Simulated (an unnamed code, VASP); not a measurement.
# Al2O3 (amorphous Al2O3 at 2.75 g/cm^3): VASP beside the unnamed code, part 2 of 2

Aim: how closely do two programs agree when they are given the same cell, functional and k mesh? Of the first pair: The structure shown is the start of the unnamed-code relaxation below; VASP solves that cell, so the two are compared at the walk's first step.

VASP 6.6.1 and the unnamed code.

So far: Set-up; the unnamed code: relaxation, PBE.

## 3. VASP: single point, PBE, start cell, pair 1

Level of this step: PBE; plane waves and PAW (Al, O) (VASP).

The same cell, functional and mesh now go to VASP, with its own data sets.

Lines of VASP's logs that name or quote its potential files are left out.

INCAR

```
SYSTEM = Al2O3
PREC = Accurate
ENCUT = 520
EDIFF = 1E-06
NELM = 120
ISMEAR = 0
SIGMA = 0.01
LREAL = Auto
ALGO = Normal
GGA = PE
NBANDS = 280
LORBIT = 11
LWAVE = .FALSE.
LCHARG = .FALSE.
ISIF = 2
LASPH = .TRUE.
GGA_COMPAT = .FALSE.
EFERMI = MIDGAP
NCORE = 2
```

POSCAR

```
Al2O3
1.0
   10.3547000000      0.0000000000      0.0000000000
    0.0000000000     10.3547000000      0.0000000000
    0.0000000000      0.0000000000     10.3547000000
Al O
36 54
Direct
    0.9554018948      0.7990381180      0.2324548273
    0.3662394855      0.1813089708      0.2101364598
    0.6065844496      0.0960530001      0.3276193419
    0.6544564304      0.1559774788      0.6276473485
    0.5215023130      0.8273827344      0.3859117116
    0.2423923436      0.1580441732      0.7883666354
    0.2301756690      0.7478439742      0.7226959738
    0.3499280520      0.3818362676      0.9890001642
    0.1271017026      0.0815378524      0.3522361826
    0.0594222913      0.2697519001      0.9831960366
    0.6649733937      0.8605367611      0.1281543647
    0.8019932977      0.7202429814      0.4436246342
    0.2274426106      0.7938424097      0.4045988778
    0.6001139579      0.5264469275      0.3713482766
    0.8565385767      0.0139260432      0.4578597159
    0.3402899167      0.0691376863      0.4957265783
    0.3232638319      0.5385283977      0.5320385912
    0.8951200904      0.0246264981      0.0146503520
    0.7578394352      0.6626073184      0.7489159512
    0.4670053213      0.9405101065      0.6866640270
    0.0056399509      0.4849198915      0.3646460062
    0.4493804746      0.6392266314      0.8120563609
    0.9373617777      0.8817155495      0.7419529296
    0.8718746077      0.6731918839      0.0010333472
    0.9360387071      0.1544612591      0.7326045178
    0.1735830106      0.5814364491      0.9998841106
    0.1706568032      0.9937612871      0.0696591886
    0.5996600578      0.5683795764      0.0505181222
    0.3704887636      0.7577621756      0.1382077704
    0.4165161714      0.3640762166      0.6938008827
    0.7912735280      0.3940432847      0.8842747738
    0.6473775194      0.1616657170      0.0596444127
    0.8856171594      0.2227490898      0.2377277951
    0.8189614378      0.4006972679      0.5886602219
    0.3136546689      0.4885221204      0.2613885482
    0.1287917564      0.3068654814      0.5601417714
    0.1041169710      0.7876326692      0.2982317209
    0.9204612398      0.0310873323      0.8511980067
    0.4891208823      0.1417134248      0.1051889480
    0.1765671627      0.4972814278      0.3588418786
    0.4342375926      0.5353317817      0.6773928747
    0.4672371001      0.9216394488      0.5141626508
    0.6910002221      0.2782697712      0.9527364385
    0.9092779124      0.6211382271      0.3656214086
    0.3772489787      0.7775406337      0.3110568148
    0.6046626170      0.0241436256      0.7152404222
    0.2836586284      0.8752160854      0.0645117676
    0.0092228650      0.9329772953      0.0995876269
    0.6321670353      0.7013723237      0.4067428318
    0.2655895390      0.3925656948      0.6013501115
    0.8051899138      0.2379306016      0.6574888698
    0.3342926401      0.0704704144      0.6722454538
    0.0953576637      0.8345678774      0.7344973780
    0.1951287821      0.1988469004      0.4505683409
    0.9598346645      0.1071204381      0.3528735743
    0.1726365805      0.4020686258      0.9932784146
    0.2190406289      0.9613219118      0.4377142747
    0.5982597275      0.9314514182      0.2712391474
    0.8117086927      0.7373946131      0.6081682714
    0.3893883937      0.8062329184      0.7486165703
    0.2502728230      0.6305445836      0.8532164138
    0.4243966508      0.5122021884      0.3983987948
    0.9494529054      0.1764802457      0.0848117280
    0.3471273914      0.3459878123      0.1691116112
    0.0256598453      0.6351222150      0.0374322771
    0.2497802930      0.6922556907      0.5482534501
    0.7927124880      0.4911682618      0.7335702628
    0.0992013289      0.2017827653      0.6978183820
    0.4405535650      0.1340260944      0.3612658986
    0.9168107236      0.0041044164      0.6113069427
    0.9852917033      0.3956657363      0.5285136218
    0.8550513293      0.8702038688      0.3696195930
    0.5406337219      0.7444831816      0.0874964992
    0.6091823037      0.6790925860      0.8143258617
    0.1696427709      0.1250156934      0.9436294629
    0.9537408134      0.3656407235      0.2642857833
    0.8102117879      0.7674775706      0.1302210590
    0.9413985919      0.3131717964      0.8734391146
    0.7618955643      0.5409331028      0.9841714391
    0.3481221088      0.2931615595      0.8367794335
    0.7009087661      0.0886553932      0.4680193535
    0.7293113272      0.0032062735      0.0491177919
    0.7109718292      0.4505779984      0.4720658252
    0.8629124938      0.7581291587      0.8533129883
    0.4672757299      0.5046500623      0.9545230668
    0.2142312187      0.0968352536      0.2054525964
    0.5318454422      0.2693269723      0.6299265068
    0.7172878017      0.1849208572      0.2269983679
    0.5971684356      0.5148676446      0.2055395135
    0.2937892938      0.6024800332      0.1293808609
```

KPOINTS

```
Automatic mesh
0
Gamma
1 1 1
0 0 0
```

Potentials, in the order of the species: Al and O (PBE family, release 64).

The run is started by

```console
$ mpirun -np 8 vasp_gam
```

Numbers of over 12 decimals in the logs are rounded to 6 here.

What it wrote:

```text
[banner, memory and clock lines left out]
running    8 mpi-ranks, on    1 nodes
[...]
LDA part: xc-table for (Slater+PW92), standard interpolation
 POSCAR, INCAR and KPOINTS ok, starting setup
[...]
entering main loop
       N       E                     dE             d eps       ncg     rms          rms(c)
DAV:   1     0.361182607488E+04    0.36118E+04   -0.24905E+05   576   0.150E+03
DAV:   2    -0.428412663955E+03   -0.40402E+04   -0.38907E+04   688   0.353E+02
DAV:   3    -0.756365210290E+03   -0.32795E+03   -0.32563E+03   664   0.107E+02
DAV:   4    -0.762492172694E+03   -0.61270E+01   -0.61034E+01   664   0.160E+01
[...]
DAV:  16    -0.659733346075E+03    0.37462E-05   -0.58124E-05   632   0.277E-02    0.106E-02
DAV:  17    -0.659733346552E+03   -0.47629E-06   -0.29196E-05   680   0.133E-02    0.621E-03
DAV:  18    -0.659733346838E+03   -0.28656E-06   -0.45102E-06   584   0.460E-03
   1 F= -.65973335E+03 E0= -.65973335E+03  d E =0.000000E+00
```

Hardware: 8 MPI ranks of AMD EPYC 7R43 (Zen 3), shared host.

OUTCAR, selected parts (step 3):

```text
  FREE ENERGIE OF THE ION-ELECTRON SYSTEM (eV)
  ---------------------------------------------------
  free  energy   TOTEN  =      -659.7333468381 eV

  energy  without entropy=     -659.7333468381  energy(sigma->0) =     -659.73334684

[... 1 further part left out ...]
```

The run ends at a pressure of -0.14 GPa, with forces up to 1.7 eV/Å.

## 4. Comparison

Known differences besides the potentials themselves: fixed occupations in the unnamed code, narrow Gaussian smearing in VASP; the cutoff is 420 eV in the unnamed code and 520 eV in VASP (PREC = Accurate, projectors in real space). Total energies have different zeros and are not compared.

Forces on 10 of the 90 atoms, those with the largest forces and the largest differences (eV/Å; atoms numbered as in POSCAR):

```
atom        unnamed x, y, z           VASP x, y, z
 Al4  -0.632, -0.150, 0.066  -0.600, -0.133, 0.047
Al20   0.150, 0.541, -0.375   0.118, 0.529, -0.373
Al28   -0.118, 0.255, 0.000  -0.119, 0.260, -0.034
 O38  0.123, -0.605, -0.972  0.122, -0.609, -0.987
 O44   0.245, 0.496, -0.878   0.257, 0.494, -0.883
 O46   0.582, -0.284, 0.873   0.601, -0.286, 0.889
 O54  1.057, -0.278, -0.061  1.066, -0.264, -0.053
 O59    0.413, 0.652, 0.732    0.418, 0.656, 0.742
 O70    0.396, 0.326, 1.563    0.393, 0.321, 1.587
 O78  0.178, -0.289, -0.962  0.162, -0.290, -0.976
```

The forces differ by 10 meV/Å r.m.s., which is 3.0 % of the r.m.s. force of 0.350 eV/Å (both taken over all components).

## 5. The unnamed code: relaxation, PBE

This run makes the geometry at which the two programs are then compared. The cell compared in this pair holds 1073.07 Å³, against 1110.23 Å³ for the pair before.

The structure compared here is the end of the unnamed-code relaxation.

This is the run of step 2 again, met here at its other cell.

## 6. VASP: single point, PBE, relaxed cell, pair 2

The same cell, functional and mesh now go to VASP, with its own data sets.

INCAR: that of step 3 with these lines changed.

```diff
@@ -2,3 +2,3 @@
 PREC = Accurate
-ENCUT = 520
+ENCUT = 600
 EDIFF = 1E-06
```

POSCAR

```
Al2O3
1.0
   10.1766590000      0.0297150000      0.0760260000
    0.0297150000     10.2114420000      0.1554010000
    0.0760260000      0.1554010000     10.3291100000
Al O
36 54
Direct
    0.9520700000      0.8062700000      0.2452800000
    0.3568600000      0.1854000000      0.2151100000
    0.6138600000      0.1004200000      0.3278300000
    0.6462300000      0.1444500000      0.6298300000
    0.5207200000      0.8344000000      0.3885700000
    0.2394800000      0.1421500000      0.7907200000
    0.2308700000      0.7501200000      0.7261000000
    0.3679000000      0.3410500000      0.9956500000
    0.1335400000      0.0551000000      0.3592800000
    0.0612200000      0.2673900000      0.9787800000
    0.6634900000      0.8613000000      0.1254900000
    0.8005100000      0.7217600000      0.4537900000
    0.2291300000      0.8055500000      0.4176900000
    0.6033800000      0.5304800000      0.3575400000
    0.8596500000      0.0186100000      0.4611400000
    0.3604400000      0.0898600000      0.5086500000
    0.3150200000      0.5366400000      0.5259700000
    0.8876300000      0.0277100000      0.0162000000
    0.7526900000      0.6602000000      0.7616300000
    0.4746700000      0.9328800000      0.6949100000
    0.0086900000      0.4919900000      0.3626600000
    0.4399400000      0.6127300000      0.8125800000
    0.9283900000      0.8771300000      0.7413300000
    0.8813900000      0.6680500000      0.0100500000
    0.9301900000      0.1551800000      0.7356600000
    0.1837000000      0.5698900000      0.9996400000
    0.1667500000      0.9876600000      0.0728100000
    0.5985100000      0.5704800000      0.0315200000
    0.3731200000      0.7644400000      0.1368800000
    0.4102400000      0.3486600000      0.6841200000
    0.7967700000      0.3927200000      0.8800000000
    0.6351200000      0.1747100000      0.0509600000
    0.8869600000      0.2338400000      0.2367700000
    0.8180100000      0.4029800000      0.5852400000
    0.3187400000      0.4951200000      0.2634300000
    0.1278600000      0.2972500000      0.5520900000
    0.0997700000      0.8591800000      0.3182900000
    0.9125600000      0.0226400000      0.8506100000
    0.4601100000      0.1833100000      0.0695600000
    0.1838100000      0.5160700000      0.3746700000
    0.4453500000      0.5194100000      0.6667700000
    0.4867500000      0.9357400000      0.5189500000
    0.6791000000      0.2809200000      0.9282900000
    0.9292900000      0.6485600000      0.3574500000
    0.3730800000      0.7813200000      0.3139600000
    0.6165600000      0.0128800000      0.7362100000
    0.2903400000      0.8786700000      0.0456400000
    0.0012900000      0.9271500000      0.1019800000
    0.6316300000      0.7012600000      0.4063200000
    0.2581300000      0.3902200000      0.6041100000
    0.7906700000      0.2427500000      0.6593500000
    0.3357300000      0.0464500000      0.6889900000
    0.0935200000      0.8405500000      0.7382100000
    0.2097200000      0.1975900000      0.4408200000
    0.9620500000      0.1153700000      0.3539000000
    0.1810500000      0.3916600000      0.9902900000
    0.2415400000      0.9666300000      0.4667800000
    0.5950500000      0.9386800000      0.2653100000
    0.8097900000      0.7504900000      0.6211300000
    0.4027500000      0.7854100000      0.7480600000
    0.2539700000      0.6201900000      0.8465000000
    0.4305100000      0.5106200000      0.3964100000
    0.9421700000      0.1819300000      0.0818800000
    0.3314200000      0.3506700000      0.1797500000
    0.0383900000      0.6357200000      0.0561100000
    0.2449700000      0.6947400000      0.5556500000
    0.7946000000      0.4924000000      0.7305700000
    0.1004600000      0.1916700000      0.6914800000
    0.4480900000      0.1418100000      0.3522400000
    0.9154100000      0.0116900000      0.6179100000
    0.9851600000      0.3981000000      0.5206700000
    0.8405700000      0.8765500000      0.3731100000
    0.5415600000      0.7478800000      0.0837200000
    0.6049600000      0.6547900000      0.8507800000
    0.1608400000      0.1186600000      0.9457300000
    0.9552900000      0.3840700000      0.2503000000
    0.8102500000      0.7654400000      0.1368700000
    0.9462100000      0.3027400000      0.8555500000
    0.7782400000      0.5283400000      0.9894000000
    0.3523100000      0.2723500000      0.8314700000
    0.7052900000      0.0993200000      0.4688900000
    0.7131700000      0.0105000000      0.0419600000
    0.7232200000      0.4632800000      0.4606400000
    0.8587600000      0.7546600000      0.8597400000
    0.4596300000      0.4869600000      0.9536100000
    0.2122700000      0.0896100000      0.2043400000
    0.4970100000      0.2311700000      0.5935000000
    0.7094300000      0.1976400000      0.2155600000
    0.5942600000      0.5098700000      0.1929200000
    0.2951000000      0.6093200000      0.1308200000
```

KPOINTS is that of step 3.

The run is started by

```console
$ mpirun -np 8 vasp_gam
```

What it wrote:

```text
[... set-up lines as in an earlier step ...]
 entering main loop
       N       E                     dE             d eps       ncg     rms          rms(c)
DAV:   1     0.391985067907E+04    0.39199E+04   -0.27010E+05   568   0.169E+03
DAV:   2    -0.401156057143E+03   -0.43210E+04   -0.41560E+04   704   0.372E+02
DAV:   3    -0.754734718049E+03   -0.35358E+03   -0.35098E+03   664   0.112E+02
DAV:   4    -0.761467390164E+03   -0.67327E+01   -0.67073E+01   664   0.169E+01
[...]
DAV:  15    -0.662290709663E+03   -0.23662E-04   -0.80993E-05   616   0.218E-02    0.141E-02
DAV:  16    -0.662290715416E+03   -0.57530E-05   -0.17281E-05   616   0.140E-02    0.504E-03
DAV:  17    -0.662290716350E+03   -0.93412E-06   -0.99562E-06   656   0.761E-03
   1 F= -.66229072E+03 E0= -.66229072E+03  d E =0.000000E+00
```

OUTCAR, selected parts (step 6):

```text
  FREE ENERGIE OF THE ION-ELECTRON SYSTEM (eV)
  ---------------------------------------------------
  free  energy   TOTEN  =      -662.2907163504 eV

  energy  without entropy=     -662.2907163504  energy(sigma->0) =     -662.29071635

[... 1 part as in an earlier step ...]
```

The run ends at a pressure of -0.30 GPa, with forces up to 0.046 eV/Å.

## 7. Differences

What differs besides the data sets and the points named for the pairs above, as far as they apply: the cutoff is 420 eV in the unnamed code and 600 eV in VASP (PREC = Accurate, projectors in real space). Total energies have different zeros and are not compared.

Both answers:

```
              quantity  unnamed  VASP  difference
        pressure (GPa)    0.00  -0.30       +0.30
gap on the k mesh (eV)   3.439  3.429      +0.009
```

The largest component of a force difference here is 28 meV/Å. A gap on the mesh is an upper bound, since the band edges may lie between its points.

## 8. Results

```json
{"r.m.s. force difference (single point, PBE, start cell, pair 1)": "3.0 % of the r.m.s. force", "difference in gap on the k mesh (single point, PBE, relaxed cell, pair 2)": "0.0093 eV", "r.m.s. force difference (single point, PBE, relaxed cell, pair 2)": "9.1 meV/Å"}
```

What this shows: The r.m.s. force difference is 3.0 % of the r.m.s. force (single point, PBE, start cell, pair 1), at about the 3 % picked in this series as the mark of a large difference. Such differences can come from data sets, numerical settings and the points named under the comparisons, not from the functional's error against experiment.

[Lines on the potential files, build, host, timing and source positions are cut from VASP's logs without a mark.]

[Logs are printed without paths, hosts, clocks, repeated set-up lines and the standing remarks that a program may print on its own settings, such as how far it seeks lower states.]

[Hosts, paths, dates, database ids (printed as entryN), source tags and the programs' standing remarks are cut or masked in the printed files.]

[VASP runs that did not converge can be left out without a line of their own.]
